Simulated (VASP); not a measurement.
These are SCAN meta-GGA, VASP's PBE PAW potentials (set 64) (plane waves; VASP) values and carry that method's errors.

The input files of a VASP run:

### KPOINTS
```
Regular mesh
0
gamma
 10 10 10
```

KPOINTS_OPT:
```
k-points along high-symmetry lines
10
Line-mode
Reciprocal
  0.000000   0.000000   0.000000 ! GAMMA
  0.500000   0.000000   0.500000 ! X

  0.500000   0.000000   0.500000 ! X
  0.625000   0.250000   0.625000 ! U

  0.375000   0.375000   0.750000 ! K
  0.000000   0.000000   0.000000 ! GAMMA

  0.000000   0.000000   0.000000 ! GAMMA
  0.500000   0.500000   0.500000 ! L

  0.500000   0.500000   0.500000 ! L
  0.500000   0.250000   0.750000 ! W

  0.500000   0.250000   0.750000 ! W
  0.500000   0.000000   0.500000 ! X
```

File POSCAR:
```
Yb
1
    0.0000000000     2.6515720083     2.6515720083
    2.6515720083     0.0000000000     2.6515720083
    2.6515720083     2.6515720083     0.0000000000
Yb
1
Direct
  0.0000000000   0.0000000000   0.0000000000
```

### INCAR
```
SYSTEM  =  Yb
PREC  =  Accurate; ENCUT  =  520; LREAL  =  .FALSE.
LASPH  =  .TRUE.
EDIFF  =  1E-7; NELM  =  100; ALGO  =  Normal
LMAXMIX  =  6; LMIXTAU  =  .TRUE.
ISMEAR  =  -5
METAGGA  =  SCAN
ISIF  =  2
LWAVE  =  .FALSE.; LCHARG  =  .FALSE.; LORBIT  =  11
NEDOS  =  601
```

POTCAR, in this order: Yb_2 (PBE.64 set). Program: vasp_std.

What VASP printed:

### OSZICAR
```
       N       E                     dE             d eps       ncg     rms          rms(c)
DAV:   1    -0.456670291753E+02   -0.45667E+02   -0.46079E+03   760   0.931E+02
DAV:   2    -0.503407720858E+02   -0.46737E+01   -0.46723E+01   928   0.538E+01
DAV:   3    -0.503724531559E+02   -0.31681E-01   -0.31654E-01  1000   0.523E+00
DAV:   4    -0.503725372868E+02   -0.84131E-04   -0.84357E-04  1064   0.232E-01
DAV:   5    -0.503725373967E+02   -0.10987E-06   -0.10914E-06  1016   0.617E-03    0.886E+00
DAV:   6    -0.504419417400E+02   -0.69404E-01   -0.61953E-01   752   0.747E+00    0.510E+00
DAV:   7    -0.505735869862E+02   -0.13165E+00   -0.13921E-01   768   0.413E+00    0.224E-01
DAV:   8    -0.504613845117E+02    0.11220E+00   -0.10340E-01   784   0.336E+00    0.997E-02
DAV:   9    -0.505608088590E+02   -0.99424E-01   -0.23435E-02   784   0.168E+00    0.117E-01
DAV:  10    -0.505403354294E+02    0.20473E-01   -0.35553E-03   800   0.869E-01    0.529E-02
DAV:  11    -0.505287779730E+02    0.11557E-01   -0.66271E-03   768   0.114E+00    0.326E-02
DAV:  12    -0.505334197914E+02   -0.46418E-02   -0.21490E-03   752   0.668E-01    0.363E-02
DAV:  13    -0.505275118495E+02    0.59079E-02   -0.21223E-02   752   0.172E+00    0.518E-02
DAV:  14    -0.505288026477E+02   -0.12908E-02   -0.19753E-02   752   0.151E+00    0.634E-02
DAV:  15    -0.505286830183E+02    0.11963E-03   -0.91310E-05  1128   0.852E-02    0.607E-02
DAV:  16    -0.505293200730E+02   -0.63705E-03   -0.40402E-04   752   0.237E-01    0.670E-02
DAV:  17    -0.505289230826E+02    0.39699E-03   -0.10639E-03   768   0.199E-01    0.104E-01
DAV:  18    -0.505289161222E+02    0.69604E-05   -0.68891E-05   768   0.809E-02    0.929E-02
DAV:  19    -0.505287190905E+02    0.19703E-03   -0.13513E-04   752   0.117E-01    0.107E-01
DAV:  20    -0.505287225680E+02   -0.34775E-05   -0.63822E-06   800   0.307E-02    0.114E-01
DAV:  21    -0.505287215178E+02    0.10503E-05   -0.48929E-06   768   0.282E-02    0.114E-01
DAV:  22    -0.505286070978E+02    0.11442E-03   -0.14970E-04   752   0.987E-02    0.107E-01
DAV:  23    -0.505280182056E+02    0.58889E-03   -0.79621E-04   752   0.227E-01    0.608E-02
DAV:  24    -0.505280900546E+02   -0.71849E-04   -0.22198E-04   784   0.191E-01    0.558E-02
DAV:  25    -0.505281073996E+02   -0.17345E-04   -0.11274E-05   936   0.379E-02    0.536E-02
DAV:  26    -0.505280928414E+02    0.14558E-04   -0.14343E-06   808   0.111E-02    0.550E-02
DAV:  27    -0.505285245293E+02   -0.43169E-03   -0.25206E-04   752   0.145E-01    0.504E-02
DAV:  28    -0.505290038566E+02   -0.47933E-03   -0.33374E-04   776   0.128E-01    0.511E-02
DAV:  29    -0.505296668346E+02   -0.66298E-03   -0.15198E-03   752   0.346E-01    0.277E-02
DAV:  30    -0.505298578058E+02   -0.19097E-03   -0.45510E-04   768   0.241E-01    0.192E-02
DAV:  31    -0.505298625516E+02   -0.47458E-05   -0.30063E-05   856   0.758E-02    0.144E-02
DAV:  32    -0.505298663611E+02   -0.38096E-05   -0.89505E-05   752   0.137E-01    0.123E-02
DAV:  33    -0.505298545919E+02    0.11769E-04   -0.52824E-05   752   0.107E-01    0.484E-03
DAV:  34    -0.505298420259E+02    0.12566E-04   -0.22610E-05   752   0.584E-02    0.188E-03
DAV:  35    -0.505298446383E+02   -0.26124E-05   -0.73360E-06   752   0.314E-02    0.458E-04
DAV:  36    -0.505298416352E+02    0.30031E-05   -0.10377E-06   768   0.144E-02    0.583E-04
DAV:  37    -0.505298410724E+02    0.56280E-06   -0.34298E-07   768   0.939E-03    0.285E-04
DAV:  38    -0.505298432758E+02   -0.22033E-05   -0.21453E-07   752   0.605E-03    0.418E-04
DAV:  39    -0.505298435559E+02   -0.28010E-06   -0.16697E-07   784   0.570E-03    0.231E-04
DAV:  40    -0.505298454264E+02   -0.18705E-05   -0.20109E-07   768   0.507E-03    0.223E-04
DAV:  41    -0.505298450225E+02    0.40391E-06   -0.17026E-08   416   0.161E-03    0.133E-04
DAV:  42    -0.505298452750E+02   -0.25253E-06   -0.67392E-09   384   0.113E-03    0.259E-05
DAV:  43    -0.505298452335E+02    0.41454E-07   -0.14725E-09   400   0.582E-04
   1 F= -.50529845E+02 E0= -.50529845E+02  d E =0.000000E+00
       N       E                     dE             ncg
       N       E                     dE             ncg
```

### OUTCAR
```
------------------------ aborting loop because EDIFF is reached ----------------------------------------
  FORCE on cell =-STRESS in cart. coord.  units (eV):
  Direction    XX          YY          ZZ          XY          YZ          ZX
  --------------------------------------------------------------------------------------
  Total       -0.0006646     -0.0006646     -0.0006646      0.0000000      0.0000000     -0.0000000
  in kB       -0.0285589     -0.0285589     -0.0285589      0.0000000      0.0000000     -0.0000000
  external PRESSURE =      -0.0285589 kB  Pullay stress =       0.0000000 kB
  volume of cell :       37.29
      direct lattice vectors                 reciprocal lattice vectors
     0.000000000  2.651572008  2.651572008    -0.188567385  0.188567385  0.188567385
     2.651572008  0.000000000  2.651572008     0.188567385 -0.188567385  0.188567385
     2.651572008  2.651572008  0.000000000     0.188567385  0.188567385 -0.188567385
 POSITION                                       TOTAL-FORCE (eV/Angst)
 -----------------------------------------------------------------------------------
      0.00000      0.00000      0.00000         0.000000      0.000000      0.000000
 -----------------------------------------------------------------------------------
    total drift:                               -0.000000     -0.000000     -0.000000
  FREE ENERGIE OF THE ION-ELECTRON SYSTEM (eV)
  ---------------------------------------------------
  free  energy   TOTEN  =       -50.5298452335 eV

  energy  without entropy=      -50.5298452335  energy(sigma->0) =      -50.52984523

 total charge

# of ion       s       p       d       tot
------------------------------------------
    1        0.465   6.279   0.330   7.074
```
(Selected blocks of OUTCAR.)

OUTCAR:
```
 val. band max:        1.5471536652   @ k =  -0.3000   0.4000   0.2000

 cond. band min:       1.5297838973   @ k =  -0.4000   0.3000   0.0000


 Fermi energy:         1.5436454589

 k-point     1 :       0.0000    0.0000    0.0000
  band No.  band energies     occupation
      1     -21.7744      2.00000
      2     -21.7744      2.00000
      3     -21.7741      2.00000
      4      -3.8038      2.00000
      5       4.9215      0.00000
      6       4.9216      0.00000
      7       4.9216      0.00000
      8       7.0830      0.00000

 k-point     2 :       0.1000    0.0000    0.0000
  band No.  band energies     occupation
      1     -21.8099      2.00000
      2     -21.7789      2.00000
      3     -21.7786      2.00000
      4      -3.5658      2.00000
      5       4.5348      0.00000
      6       5.0285      0.00000
      7       5.0286      0.00000
      8       6.9180      0.00000

 k-point     3 :       0.2000    0.0000    0.0000
  band No.  band energies     occupation
      1     -21.9014      2.00000
      2     -21.7906      2.00000
      3     -21.7903      2.00000
      4      -2.8898      2.00000
      5       3.7221      0.00000
      6       5.1585      0.00000
      7       5.1587      0.00000
      8       6.8016      0.00000

 k-point     4 :       0.3000    0.0000    0.0000
  band No.  band energies     occupation
      1     -22.0115      2.00000
      2     -21.8050      2.00000
      3     -21.8047      2.00000
      4      -1.8963      2.00000
      5       2.8845      0.00000
      6       4.9729      0.00000
      7       4.9730      0.00000
      8       7.3116      0.00000

 k-point     5 :       0.4000    0.0000    0.0000
  band No.  band energies     occupation
      1     -22.0984      2.00000
      2     -21.8166      2.00000
      3     -21.8163      2.00000
      4      -0.8318      2.00000
      5       2.1633      0.00000
      6       4.7047      0.00000
      7       4.7048      0.00000
...
```

The potential is for divalent Yb and freezes the filled, non-magnetic 4f shell in the core, so the 4f levels are missing from the bands. For a metal the tetrahedron method with Blöchl corrections gives inexact stress and forces.

The crystal is Yb metal in the fcc structure. It was relaxed first, which changed the volume by -9 %.
